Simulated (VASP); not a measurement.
Computed with PBE GGA, VASP's PBE PAW potentials (set 64) (plane waves; VASP 6.6.1).

VASP ran on this input.

**POSCAR**
```
NbC
2.27970
  0.0000000000   1.0000000000   1.0000000000
  1.0000000000   0.0000000000   1.0000000000
  1.0000000000   1.0000000000   0.0000000000
Nb C
1 1
Direct
  0.0000000000   0.0000000000   0.0000000000
  0.5000000000   0.5000000000   0.5000000000
```

File KPOINTS:
```
Automatic mesh
0
Gamma
12 12 12
0 0 0
```

**INCAR**
```
SYSTEM = NbC
PREC = Accurate; ENCUT = 650; LREAL = F
LASPH = T
EDIFF = 1E-6; NELM = 100; ALGO = Normal
LMAXMIX = 4
ISMEAR = 1; SIGMA = 0.1
GGA = PE
ISIF = 2
LWAVE = F; LCHARG = F
```

POTCAR, in this order: Nb_sv C (PBE.64 set). Program: vasp_std.

### Question
What does the run give for the energy per atom (σ→0), pressure, band gap (on the k-mesh)?

### Answer

The energy per atom (σ→0) comes out as -988.3 kJ/mol of atoms. The band gap (on the k-mesh) comes out as none (metal, semimetal or under 0.01 eV) and the pressure is -138.7 kbar.

### OSZICAR
```
...
DAV:   7    -0.204961150825E+02    0.18430E+00   -0.10088E+00  2572   0.106E+01    0.214E+00
DAV:   8    -0.204892314090E+02    0.68837E-02   -0.13130E-01  2584   0.429E+00    0.678E-01
DAV:   9    -0.204868195749E+02    0.24118E-02   -0.19003E-02  2620   0.145E+00    0.330E-01
DAV:  10    -0.204871348349E+02   -0.31526E-03   -0.10996E-03  2380   0.458E-01    0.806E-02
DAV:  11    -0.204871054428E+02    0.29392E-04   -0.29050E-04  2524   0.144E-01    0.216E-02
DAV:  12    -0.204871066761E+02   -0.12333E-05   -0.17998E-05  2608   0.427E-02    0.675E-03
DAV:  13    -0.204871063121E+02    0.36406E-06   -0.11981E-06  1688   0.156E-02
   1 F= -.20487106E+02 E0= -.20486614E+02  d E =-.147618E-02
```

The compound is NbC in the rock salt structure. The cell was not relaxed at this level. The run is one of a series of settings (ENCUT = 650 against the base run), some of them coarse on purpose. The electron count is odd and the run is not spin-polarised, which forces a metal.
